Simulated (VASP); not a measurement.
Computed with AM05 GGA, VASP's PBE PAW potentials (set 64) (plane waves; VASP).

Input for VASP

KPOINTS:
```
Automatic mesh
0
gamma
12 12 9
0 0 0
```

**INCAR**
```
# general
SYSTEM = AlB2
PREC   = Accurate
ENCUT  = 520
LREAL  = F
LASPH  = T

# electronic loop
EDIFF  = 1E-7
NELM   = 100
ALGO   = Normal

# smearing
ISMEAR = 1
SIGMA  = 0.1

# functional
GGA    = AM

# ions
IBRION = 2
NSW    = 30
ISIF   = 4
EDIFFG = -0.01

# output
LWAVE  = F
LCHARG = F
```

POSCAR:
```
AlB2
1
    1.4984004751    -2.5953052937     0.0000000000
    1.4984004751     2.5953052937     0.0000000000
    0.0000000000     0.0000000000     3.2618331614
Al B
1 2
Direct
  0.0000000000   0.0000000000   0.0000000000
  0.3333330000   0.6666670000   0.5000000000
  0.6666670000   0.3333330000   0.5000000000
```

POTCAR, in this order: Al B (PBE.64 set). Program: vasp_std.

Output

OSZICAR:
```
       N       E                     dE             d eps       ncg     rms          rms(c)
DAV:   1     0.579270205021E+01    0.57927E+01   -0.39254E+03  1568   0.874E+02
DAV:   2    -0.193585419270E+02   -0.25151E+02   -0.24305E+02  2192   0.126E+02
DAV:   3    -0.196455457645E+02   -0.28700E+00   -0.28521E+00  2064   0.162E+01
DAV:   4    -0.196462312101E+02   -0.68545E-03   -0.68546E-03  2352   0.647E-01
DAV:   5    -0.196462318341E+02   -0.62395E-06   -0.62273E-06  2064   0.131E-02    0.548E+00
DAV:   6    -0.184076653685E+02    0.12386E+01   -0.26405E+00  1752   0.944E+00    0.260E+00
DAV:   7    -0.182106656834E+02    0.19700E+00   -0.95279E-01  2048   0.571E+00    0.854E-01
DAV:   8    -0.182066007800E+02    0.40649E-02   -0.22940E-02  1672   0.148E+00    0.229E-01
DAV:   9    -0.182059153833E+02    0.68540E-03   -0.49546E-03  1784   0.418E-01    0.652E-02
DAV:  10    -0.182058823952E+02    0.32988E-04   -0.20278E-04  1872   0.113E-01    0.306E-02
DAV:  11    -0.182058822425E+02    0.15273E-06   -0.42050E-06  2264   0.201E-02    0.635E-03
DAV:  12    -0.182058821424E+02    0.10009E-06   -0.27567E-08  1720   0.143E-03    0.218E-03
DAV:  13    -0.182058821136E+02    0.28837E-07   -0.25357E-08  1184   0.988E-04
   1 F= -.18205882E+02 E0= -.18205909E+02  d E =-.182059E+02
```

**OUTCAR**
```
------------------------ aborting loop because EDIFF is reached ----------------------------------------
  FORCE on cell =-STRESS in cart. coord.  units (eV):
  Direction    XX          YY          ZZ          XY          YZ          ZX
  --------------------------------------------------------------------------------------
  Total       -0.0331575     -0.0331575     -0.0609170      0.0000000     -0.0000000     -0.0000000
  in kB       -2.0940364     -2.0940357     -3.8471653      0.0000000     -0.0000000     -0.0000000
  external PRESSURE =      -2.6784125 kB  Pullay stress =       0.0000000 kB
  volume of cell :       25.37
      direct lattice vectors                 reciprocal lattice vectors
     1.498400475 -2.595305294  0.000000000     0.333689163 -0.192655562  0.000000000
     1.498400475  2.595305294  0.000000000     0.333689163  0.192655562  0.000000000
     0.000000000  0.000000000  3.261833161     0.000000000  0.000000000  0.306576073
 POSITION                                       TOTAL-FORCE (eV/Angst)
 -----------------------------------------------------------------------------------
      0.00000      0.00000      0.00000        -0.000000      0.000000      0.000000
      1.49840      0.86510      1.63092         0.000000     -0.000000      0.000000
      1.49840     -0.86510      1.63092        -0.000000      0.000000      0.000000
 -----------------------------------------------------------------------------------
    total drift:                                0.000000     -0.000000      0.000000
  FREE ENERGIE OF THE ION-ELECTRON SYSTEM (eV)
  ---------------------------------------------------
  free  energy   TOTEN  =       -18.2058821136 eV

  energy  without entropy=      -18.2059639766  energy(sigma->0) =      -18.20590940

 reached required accuracy - stopping structural energy minimisation
```
(Selected blocks of OUTCAR.)

The compound is AlB2 in the AlB2 type structure. It was relaxed first. The electron count is odd and the run is not spin-polarised, which forces a metal.
